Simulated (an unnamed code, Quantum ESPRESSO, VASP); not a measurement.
# Code comparison for CaC₂ (P-1, 6 atoms in the cell)

Self-consistent single point, at a second geometry (lattice scaled by 0.98). First geometry:

```
CELL_PARAMETERS angstrom
      3.87625     0.00000     0.00000
      1.84964     3.53935     0.00000
      0.41179     1.00694     7.21993
ATOMIC_POSITIONS crystal
  Ca 0.22555 0.98060 0.75247
  Ca 0.77445 0.01940 0.24753
  C  0.13145 0.40051 0.06016
  C  0.86855 0.59949 0.93984
  C  0.44816 0.63441 0.43396
  C  0.55184 0.36559 0.56604
```

Shared settings, as the unnamed code writes them: kpoints.mp_grid.grid = 7 6 3; scf.occupations.method = fixed. Potentials and cutoffs stand in the table.

```tsv
code	model	ΔF from the first geometry (meV/atom)	pressure (GPa)	largest force (eV/Å)	gap on the mesh (eV)	cutoff
VASP	LDA (PZ), VASP's LDA PAW potentials (set 64)	-15.0	-0.43	1.598	2.343	400 eV
Quantum ESPRESSO	LDA (PZ), GBRV 1.5 ultrasoft (LDA) pseudopotentials	-16.3	0.09	1.678	2.365	40 Ry
```

For VASP (by 0.7 GPa) the energy change implies a higher mean pressure, against the two pressures, than for Quantum ESPRESSO: a sign of finite-basis (Pulay) stress.

Size of the force on each atom (eV/Å): Sizes of forces hide their directions.

| code | Ca1 | Ca2 | C3 | C4 | C5 | C6 |
|---|---|---|---|---|---|---|
| VASP | 0.006 | 0.006 | 1.566 | 1.566 | 1.598 | 1.598 |
| Quantum ESPRESSO | 0.004 | 0.004 | 1.646 | 1.646 | 1.678 | 1.678 |

Gaps are read on the mesh.

The two programs' pressures agree within 0.52 GPa, and their gaps on the mesh within 0.022 eV.

Both pressures are given at a fixed set of plane waves.

VASP's run is marked for a possible Pulay error in its stress at this cutoff; no cutoff test was made.

VASP ran the fixed occupations as a Gaussian smearing of 0.01 eV.

The starting cell comes from a database of computed structures (which also holds hypothetical and non-ambient phases and stackings), without a prior relaxation at this level. Its lattice was rescaled by a random factor within 2.5 % of one. For this run, on top of that: lattice scaled by 0.98.

Left out of this page: ABINIT, GPAW, CP2K, FLEUR and SIESTA (not drawn, or without a comparable value).

Keys are those of the unnamed code.
